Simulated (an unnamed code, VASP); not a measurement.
**B2H4CF6 in VASP and in the unnamed code**

```
CELL_PARAMETERS angstrom
8.53160 0.00000 0.00000
0.00000 8.53160 0.00000
0.00000 0.00000 8.53160
ATOMIC_POSITIONS crystal
C 0.44852 0.45016 0.63383
C 0.60678 0.12756 0.34542
C 0.33832 0.21718 0.01689
H 0.44559 0.53099 0.53524
H 0.56868 0.41459 0.65763
H 0.37796 0.34752 0.60649
H 0.40004 0.50808 0.73661
H 0.72623 0.16778 0.32584
H 0.52571 0.22134 0.31566
H 0.58907 0.09606 0.46796
H 0.58135 0.02667 0.27143
H 0.45610 0.26569 0.01953
H 0.34518 0.09232 0.04219
H 0.28812 0.23385 0.90105
H 0.26591 0.27560 0.10403
B 0.68798 0.86570 0.95315
B 0.00593 0.48258 0.40523
B 0.83919 0.91356 0.58632
B 0.11633 0.94287 0.26221
B 0.92238 0.36960 0.83433
B 0.61211 0.57756 0.21949
F 0.58777 0.74998 0.97764
F 0.83891 0.83855 0.96236
F 0.63484 0.00627 0.92299
F 0.10944 0.56208 0.48585
F 0.04130 0.42575 0.26688
F 0.86485 0.45844 0.46364
F 0.86572 0.05697 0.63354
F 0.93178 0.84772 0.48192
F 0.72178 0.83294 0.64535
F 0.12320 0.79790 0.21092
F 0.00476 0.03715 0.21344
F 0.22349 0.99553 0.35946
F 0.85869 0.50950 0.82576
F 0.04403 0.33617 0.74549
F 0.86555 0.26362 0.92953
F 0.69837 0.47358 0.14646
F 0.68002 0.69948 0.28658
F 0.46003 0.55941 0.23053
```

Alike in both runs: functional r2SCAN; dispersion D3(BJ); k mesh 1 × 1 × 1; occupations fermi-dirac, width 0.05 eV; no spin polarisation.

The unnamed code relaxed the structure, and its values are those at the end. VASP's run is a single point on that final structure, the one shown.

```csv
,VASP,unnamed code
version,VASP 6.6.1,unnamed code
potentials or method,"VASP PAW PBE potentials, release 64 (C, H, B, F)","scalar-relativistic, plane waves, PAW"
plane-wave cutoff (eV),520,500
valence electrons in the cell,168,168
```

The unnamed code gave:

- rms of the force components (eV/Å): 0.019
- dispersion energy (meV/atom): -16.0

Problem. Which values does VASP return?

Solution. rms of the force components (eV/Å): 0.123; dispersion energy (meV/atom): -16.0.

With one functional, cell and mesh, what is left measures potentials, basis and numerics. The unnamed code warned: «dispersion_damping_borrowed».

Caveats: the PAW data sets were made with another functional, which shifts forces and pressure a little (VASP). r2SCAN opens gaps a little over a GGA but as a rule still falls short of measured ones.

Time and hardware:

- unnamed code: 121 s of wall time on 2 threads of an Intel Xeon Platinum 8488C (Sapphire Rapids), started by `dft run input.yaml --threads 2 --pin off --max-ram 5120MiB --backend cpu --events-out ev --progress --plain --runs-dir out`.

Each time is that of a single run on a shared host, so it is rough. The unnamed code's time covers its whole relaxation, of 10 steps. The unnamed code was a development build.
